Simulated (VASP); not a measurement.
# Vacuum and the quasiparticle gap of a sheet of InS, part 2 of 5

Wanted: the quasiparticle gap of a sheet of InS, and how far the repeats disturb it.

VASP 6.6.1, plane waves and PAW; the level of theory is named at each step.

So far. Step 2 (Relaxation): At PBE, with these data sets, the largest force is down to 0.0098 eV/Å. The lattice constant was typed and isn't relaxed: the sheet is compressed, by 2.9 N/m.

## 3. Ground state

This step: PBE; plane waves and PAW (In_d_GW, S_GW) (VASP 6.6.1).

The orbitals come from a self-consistent PBE run with a tight EDIFF and a narrow smearing. KPOINTS_OPT adds the bands along a path, which shows whether the mesh holds the band edges.

File INCAR:

```
SYSTEM = InS
PREC = Accurate
ENCUT = 300
EDIFF = 1E-08
NELM = 100
ISMEAR = 0
SIGMA = 0.01
LREAL = .FALSE.
ALGO = Normal
GGA = PE
NBANDS = 25
LORBIT = 11
LWAVE = .TRUE.
LCHARG = .FALSE.
KPAR = 8
```

File POSCAR:

```
InS
1.0
    3.7888400000      0.0000000000      0.0000000000
   -1.8944200000      3.2812316909      0.0000000000
    0.0000000000      0.0000000000     13.0000000000
In S
2 2
Direct
    0.3333333333      0.6666666667      0.6082746673
    0.3333333333      0.6666666667      0.3917253327
    0.6666666667      0.3333333333      0.7044935505
    0.6666666667      0.3333333333      0.2955064495
```

File KPOINTS:

```
Automatic mesh
0
Gamma
9 9 1
0 0 0
```

File KPOINTS_OPT:

```
Line mode
12
Line-mode
Reciprocal
  0.00000000   0.00000000   0.00000000 GAMMA
  0.50000000   0.00000000   0.00000000 M

  0.50000000   0.00000000   0.00000000 M
  0.33333333   0.33333333   0.00000000 K

  0.33333333   0.33333333   0.00000000 K
  0.00000000   0.00000000   0.00000000 GAMMA

  0.00000000   0.00000000   0.00000000 GAMMA
  0.00000000   0.00000000   0.50000000 A

  0.00000000   0.00000000   0.50000000 A
  0.50000000   0.00000000   0.50000000 L

  0.50000000   0.00000000   0.50000000 L
  0.33333333   0.33333333   0.50000000 H

  0.33333333   0.33333333   0.50000000 H
  0.00000000   0.00000000   0.50000000 A

  0.50000000   0.00000000   0.50000000 L
  0.50000000   0.00000000   0.00000000 M

  0.33333333   0.33333333   0.00000000 K
  0.33333333   0.33333333   0.50000000 H
```

Potentials, in the order of the species: In_d_GW and S_GW (PBE family, release 64).

Launch:

```
$ mpirun -np 8 vasp_std
```

What it wrote:

```text
[banner, memory and clock lines left out]
running    8 mpi-ranks, on    1 nodes
 distrk:  each k-point on    1 cores,    8 groups
 distr:  one band on    1 cores,    1 groups

 POSCAR found type information on POSCAR InS
 POSCAR found :  2 types and       4 ions
 [... a notice as in an earlier step ...]

 LDA part: xc-table for (Slater+PW92), standard interpolation
 POSCAR, INCAR and KPOINTS ok, starting setup
 FFT: planning ... GRIDC
 FFT: planning ... GRID_SOFT
 FFT: planning ... GRID
 WAVECAR not read
 entering main loop
       N       E                     dE             d eps       ncg     rms          rms(c)
DAV:   1     0.447203358956E+03    0.44720E+03   -0.11369E+04   662   0.192E+03
DAV:   2     0.860603907675E+02   -0.36114E+03   -0.34565E+03   748   0.522E+02
DAV:   3    -0.319960865115E+01   -0.89260E+02   -0.87664E+02   998   0.435E+02
DAV:   4    -0.157858861944E+02   -0.12586E+02   -0.12551E+02  1168   0.131E+02
DAV:   5    -0.161243273232E+02   -0.33844E+00   -0.33816E+00  1184   0.196E+01    0.775E+00
DAV:   6    -0.153073427712E+02    0.81698E+00   -0.19048E+00  1096   0.445E+01    0.413E+00
DAV:   7    -0.153042085119E+02    0.31343E-02   -0.74080E-01  1096   0.886E+00    0.203E+00
DAV:   8    -0.153010483980E+02    0.31601E-02   -0.10114E-01  1088   0.846E+00    0.246E-01
DAV:   9    -0.152987389533E+02    0.23094E-02   -0.24770E-02  1040   0.437E+00    0.138E-01
DAV:  10    -0.152988643495E+02   -0.12540E-03   -0.32136E-03  1160   0.776E-01    0.718E-02
DAV:  11    -0.152989144827E+02   -0.50133E-04   -0.45775E-04  1200   0.204E-01    0.352E-02
DAV:  12    -0.152989087638E+02    0.57188E-05   -0.10383E-04  1200   0.234E-01    0.102E-02
DAV:  13    -0.152989161579E+02   -0.73941E-05   -0.39274E-05  1176   0.516E-02    0.212E-02
DAV:  14    -0.152989329638E+02   -0.16806E-04   -0.25026E-05  1080   0.669E-02    0.175E-02
DAV:  15    -0.152989351230E+02   -0.21592E-05   -0.10730E-05  1048   0.324E-02    0.141E-02
DAV:  16    -0.152989345371E+02    0.58584E-06   -0.23309E-06  1200   0.184E-02    0.601E-03
DAV:  17    -0.152989342745E+02    0.26261E-06   -0.58322E-07  1008   0.134E-02    0.776E-04
DAV:  18    -0.152989342748E+02   -0.29149E-09   -0.99032E-08   872   0.286E-03
   1 F= -.15298934E+02 E0= -.15298934E+02  d E =-.678977E-29
 Start KPOINTS_OPT (optional k-point list driver)
k-point batch [1-12\108]
       N       E                     dE             ncg
DAV:   1     0.889257469208E+03   -0.43691E+04      694
DAV:   2    -0.317661426541E+04   -0.40659E+04      780
DAV:   3    -0.424281866629E+04   -0.10662E+04     1005
DAV:   4    -0.438151622293E+04   -0.13870E+03     1120
DAV:   5    -0.438588416804E+04   -0.43679E+01     1136
DAV:   6    -0.438613664999E+04   -0.25248E+00     1128
DAV:   7    -0.438616151045E+04   -0.24860E-01     1136
DAV:   8    -0.438616389173E+04   -0.23813E-02     1128
DAV:   9    -0.438616416864E+04   -0.27691E-03     1128
DAV:  10    -0.438616420060E+04   -0.31964E-04     1168
DAV:  11    -0.438616420459E+04   -0.39944E-05     1152
DAV:  12    -0.438616420520E+04   -0.60702E-06     1136
DAV:  13    -0.438616420529E+04   -0.87102E-07      920
DAV:  14    -0.438616420530E+04   -0.12029E-07      704
DAV:  15    -0.438616420530E+04   -0.16516E-08      616
[...]
k-point batch [97-108\108]
       N       E                     dE             ncg
DAV:   1     0.883073370998E+03   -0.11185E+05      661
DAV:   2    -0.331535032038E+04   -0.41984E+04      706
DAV:   3    -0.432274125676E+04   -0.10074E+04      951
DAV:   4    -0.446993944337E+04   -0.14720E+03     1144
DAV:   5    -0.447424095570E+04   -0.43015E+01     1160
DAV:   6    -0.447450402221E+04   -0.26307E+00     1096
DAV:   7    -0.447453443905E+04   -0.30417E-01     1152
DAV:   8    -0.447453686918E+04   -0.24301E-02     1080
DAV:   9    -0.447453715704E+04   -0.28787E-03     1144
DAV:  10    -0.447453718912E+04   -0.32074E-04     1112
DAV:  11    -0.447453719332E+04   -0.41985E-05     1176
DAV:  12    -0.447453719388E+04   -0.56268E-06     1088
DAV:  13    -0.447453719397E+04   -0.87713E-07      888
DAV:  14    -0.447453719398E+04   -0.12069E-07      696
DAV:  15    -0.447453719398E+04   -0.15125E-08      624
 writing wavefunctions
```

Elapsed: 66 s, on 8 MPI ranks of Intel Xeon Platinum 8488C (Sapphire Rapids), shared host; peak memory 2 GiB; 8.4 min of CPU time.

From OUTCAR (step 3):

```text
The static configuration has the point symmetry D_3h.

 Found     12 irreducible k-points:

   k-points           NKPTS =     12   k-points in BZ     NKDIM =     12   number of bands    NBANDS=     25

   dimension x,y,z NGX =    24 NGY =   24 NGZ =   80
   dimension x,y,z NGXF=    48 NGYF=   48 NGZF=  160

   ENCUT  =  300.0 eV  22.05 Ry    4.70 a.u.   5.35  5.35 18.36*2*pi/ulx,y,z

   NELECT =      38.0000    total number of electrons

 E-fermi :  -0.4974

 k-point     1 :       0.0000    0.0000    0.0000
  band No.  band energies     occupation
    ...
     15      -0.9512      2.00000
     16      -0.9512      2.00000
     17      -0.8974      2.00000
     18      -0.8974      2.00000
     19      -0.6895      2.00000
     20       1.6368      0.00000
     21       3.1710      0.00000
     22       5.3322      0.00000
     23       5.5465      0.00000
     24       5.5467      0.00000
    ...

 k-point     2 :       0.1111    0.0000    0.0000
  band No.  band energies     occupation
    ...
     15      -1.5796      2.00000
     16      -1.4965      2.00000
     17      -1.0952      2.00000
     18      -1.0274      2.00000
     19      -0.6243      2.00000
     20       2.1000      0.00000
     21       3.7387      0.00000
     22       4.7652      0.00000
     23       5.5265      0.00000
     24       5.6328      0.00000
    ...

  Total        1.9884488      1.9884488     -0.2361661      0.0000000      0.0000000      0.0000000
  in kB       19.7123538     19.7123538     -2.3412167      0.0000000      0.0000000      0.0000000
  external PRESSURE =      12.3611636 kB  Pullay stress =       0.0000000 kB

  energy-cutoff  :      300.00
  volume of cell :      161.62
      direct lattice vectors                 reciprocal lattice vectors
     3.788840000  0.000000000  0.000000000     0.263933024  0.152381803  0.000000000
    -1.894420000  3.281231691  0.000000000     0.000000000  0.304763605  0.000000000
     0.000000000  0.000000000 13.000000000     0.000000000  0.000000000  0.076923077

 POSITION                                       TOTAL-FORCE (eV/Angst)
 -----------------------------------------------------------------------------------
     -0.00000      2.18749      7.90757         0.000000     -0.000000     -0.002645
     -0.00000      2.18749      5.09243         0.000000     -0.000000      0.002645
      1.89442      1.09374      9.15842        -0.000000      0.000000      0.015888
      1.89442      1.09374      3.84158        -0.000000     -0.000000     -0.015888
 -----------------------------------------------------------------------------------
    total drift:                                0.000000     -0.000000     -0.000000

  FREE ENERGIE OF THE ION-ELECTRON SYSTEM (eV)
  ---------------------------------------------------
  free  energy   TOTEN  =       -15.2989342748 eV

  energy  without entropy=      -15.2989342748  energy(sigma->0) =      -15.29893427

 total charge
# of ion       s       p       d       f       tot
--------------------------------------------------
    1        0.802   0.634  10.051   0.022  11.509
    2        0.802   0.634  10.051   0.022  11.509
    3        1.352   2.325   0.025   0.000   3.702
    4        1.352   2.325   0.025   0.000   3.702
--------------------------------------------------
tot          4.307   5.919  20.152   0.045  30.422

[... 2 parts as in an earlier step ...]

[... 7 further parts left out ...]
```

Numbers from this step:

| Quantity | Value |
| --- | --- |
| free energy (TOTEN) | -15.30 eV |
| Fermi energy | -0.4974 eV |
| least gap on mesh and path | 2.182 eV |
| least direct gap on mesh and path | 2.298 eV |

The highest empty bands on the path are converged less tightly, to about 0.1 eV. The electronic bands at the labelled points (eV, zero at the valence-band top; v1 is the highest filled band, c1 the lowest empty one):

| point | v4 | v3 | v2 | v1 | c1 | c2 | c3 | c4 |
| --- | --- | --- | --- | --- | --- | --- | --- | --- |
| Γ | -0.39 | -0.33 | -0.33 | -0.12 | 2.20 | 3.74 | 5.90 | 6.11 |
| 0.55 of the way | -1.79 | -1.03 | -0.91 | -0.05 | 3.27 | 3.35 | 5.19 | 5.57 |
| M | -1.58 | -1.44 | -1.28 | -0.77 | 2.55 | 2.92 | 4.53 | 5.11 |
| 0.45 of the way | -2.08 | -1.82 | -1.38 | -0.73 | 2.81 | 3.29 | 4.91 | 5.08 |
| K | -2.83 | -1.70 | -1.31 | -0.78 | 2.72 | 3.64 | 4.27 | 5.22 |
| 0.45 of the way | -1.70 | -1.69 | -1.47 | -0.08 | 3.51 | 3.66 | 4.96 | 5.75 |
| Γ | -0.39 | -0.33 | -0.33 | -0.12 | 2.20 | 3.74 | 5.90 | 6.11 |
| 0.45 of the way | -0.39 | -0.33 | -0.33 | -0.12 | 2.19 | 3.74 | 5.89 | 6.11 |
| A | -0.39 | -0.33 | -0.33 | -0.12 | 2.18 | 3.74 | 5.87 | 6.11 |
| 0.45 of the way | -1.71 | -0.88 | -0.78 | -0.01 | 3.20 | 3.79 | 5.46 | 5.51 |
| L | -1.58 | -1.44 | -1.28 | -0.77 | 2.55 | 2.91 | 4.52 | 5.12 |
| 0.55 of the way | -2.27 | -1.85 | -1.37 | -0.73 | 2.83 | 3.39 | 4.69 | 5.21 |
| H | -2.83 | -1.70 | -1.31 | -0.78 | 2.72 | 3.64 | 4.27 | 5.21 |
| 0.55 of the way | -1.71 | -1.30 | -1.14 | -0.01 | 3.41 | 3.97 | 5.30 | 5.77 |
| A | -0.39 | -0.33 | -0.33 | -0.12 | 2.18 | 3.74 | 5.87 | 6.11 |
| jump to L | -1.58 | -1.44 | -1.28 | -0.77 | 2.55 | 2.91 | 4.52 | 5.12 |
| 0.55 of the way | -1.58 | -1.44 | -1.28 | -0.77 | 2.55 | 2.92 | 4.53 | 5.11 |
| M | -1.58 | -1.44 | -1.28 | -0.77 | 2.55 | 2.92 | 4.53 | 5.11 |
| jump to K | -2.83 | -1.70 | -1.31 | -0.78 | 2.72 | 3.64 | 4.27 | 5.22 |
| 0.55 of the way | -2.83 | -1.70 | -1.31 | -0.78 | 2.72 | 3.64 | 4.27 | 5.21 |
| H | -2.83 | -1.70 | -1.31 | -0.78 | 2.72 | 3.64 | 4.27 | 5.21 |

The cell has a gap of 2.18 eV on mesh and path; the in-plane stress times the cell height is +2.6 N/m (compression positive), so the typed lattice constant isn't this level's equilibrium. Spin-orbit coupling is left out, which can shift or reorder these edges.

## 4. Empty bands, box 13 Å

The next step needs empty bands that the ground-state run didn't converge, so the Hamiltonian is diagonalised exactly for NBANDS bands, in a single step. LOPTICS writes the k-derivatives of the orbitals (WAVEDER), which give the long-wavelength limit of the screening.

File INCAR:

```
SYSTEM = InS
PREC = Accurate
ENCUT = 300
ISMEAR = 0
SIGMA = 0.01
LREAL = .FALSE.
GGA = PE
NBANDS = 320
ALGO = Exact
NELM = 1
LWAVE = .TRUE.
LCHARG = .FALSE.
LOPTICS = .TRUE.
NEDOS = 1000
CSHIFT = 0.1
```

POSCAR is that of step 3.

KPOINTS is that of step 3.

Launch:

```
$ mpirun -np 8 vasp_std
```

What it wrote:

```text
[banner, memory and clock lines left out]
running    8 mpi-ranks, on    1 nodes
 distrk:  each k-point on    8 cores,    1 groups
 distr:  one band on    1 cores,    8 groups

 POSCAR found type information on POSCAR InS
 POSCAR found :  2 types and       4 ions
 [... a notice as in an earlier step ...]

 LDA part: xc-table for (Slater+PW92), standard interpolation
 found WAVECAR, reading the header
  number of bands has changed, file:    25 present:   320
  trying to continue reading WAVECAR, but it might fail
 POSCAR, INCAR and KPOINTS ok, starting setup
 FFT: planning ... GRIDC
 FFT: planning ... GRID_SOFT
 FFT: planning ... GRID
 reading WAVECAR
 random initialization beyond band           25
 the WAVECAR file was read successfully
 initial charge from wavefunction
 entering main loop
       N       E                     dE             d eps       ncg     rms          rms(c)
DIA:   1    -0.152989343081E+02   -0.15299E+02    0.00000E+00     0   0.000E+00
   1 F= -.15298934E+02 E0= -.15298934E+02  d E =-.123680E-12
 writing wavefunctions
 optical routines
 imaginary and real dielectric function
 recalculating local potential from charge density
 direction            1
 direction            2
 direction            3
```

Wall time 44 s (8 MPI ranks); peak memory 2.5 GiB; 5.7 min of CPU time.

Parts of OUTCAR (step 4):

```text
The static configuration has the point symmetry D_3h.

 Found     12 irreducible k-points:

   k-points           NKPTS =     12   k-points in BZ     NKDIM =     12   number of bands    NBANDS=    320

   NELECT =      38.0000    total number of electrons

 E-fermi :  -0.5275

 k-point     1 :       0.0000    0.0000    0.0000
  band No.  band energies     occupation
    ...
     15      -0.9511      2.00000
     16      -0.9511      2.00000
     17      -0.8974      2.00000
     18      -0.8974      2.00000
     19      -0.6895      2.00000
     20       1.6368      0.00000
     21       3.1710      0.00000
     22       5.3324      0.00000
     23       5.5465      0.00000
     24       5.5465      0.00000
    ...

 k-point     2 :       0.1111    0.0000    0.0000
  band No.  band energies     occupation
    ...
     15      -1.5795      2.00000
     16      -1.4965      2.00000
     17      -1.0951      2.00000
     18      -1.0273      2.00000
     19      -0.6243      2.00000
     20       2.1000      0.00000
     21       3.7387      0.00000
     22       4.7652      0.00000
     23       5.5267      0.00000
     24       5.6282      0.00000
    ...

  Total        1.9910481      1.9910481     -0.2332541      0.0000000     -0.0000000      0.0000000
  in kB       19.7381220     19.7381220     -2.3123487      0.0000000     -0.0000000      0.0000000
  external PRESSURE =      12.3879651 kB  Pullay stress =       0.0000000 kB

 POSITION                                       TOTAL-FORCE (eV/Angst)
 -----------------------------------------------------------------------------------
     -0.00000      2.18749      7.90757        -0.000000     -0.000000     -0.002824
     -0.00000      2.18749      5.09243        -0.000000      0.000000      0.002824
      1.89442      1.09374      9.15842         0.000000     -0.000000      0.015795
      1.89442      1.09374      3.84158         0.000000     -0.000000     -0.015795
 -----------------------------------------------------------------------------------
    total drift:                                0.000000     -0.000000     -0.000000

  FREE ENERGIE OF THE ION-ELECTRON SYSTEM (eV)
  ---------------------------------------------------
  free  energy   TOTEN  =       -15.2989343081 eV

  energy  without entropy=      -15.2989343081  energy(sigma->0) =      -15.29893431

 plasma frequency squared (from intraband transitions) (eV^2)
  --------------------------------------------------------------------------------------
       0.000       0.000       0.000
       0.000       0.000      -0.000
       0.000       0.000       0.000

[... 7 parts as in an earlier step ...]

[... 5 further parts left out ...]
```

The gap is read on the k-mesh alone, so it is an upper bound where the band edges lie off the mesh.

Numbers from this step:

```
gap on the k-mesh              : 2.211 eV
least direct gap on the k-mesh : 2.326 eV
```

WAVECAR now holds 320 bands for 38 electrons.

(Part 2 of 5 ends here.)

[Lines on the potential files, build, host, timing and source positions are cut from VASP's logs without a mark.]

[Logs are printed without paths, hosts, clocks, repeated set-up lines and the standing remarks that a program may print on its own settings, such as how far it seeks lower states.]

[Hosts, paths, dates, database ids (printed as entryN), source tags and the programs' standing remarks are cut or masked in the printed files.]

[Pressures printed for these runs are not shown converged in the cutoff: they can be off by several GPa and have the wrong sign.]

[In band tables of VASP the shares of atoms and orbitals are scaled to a sum of 1 inside the atoms' spheres.]
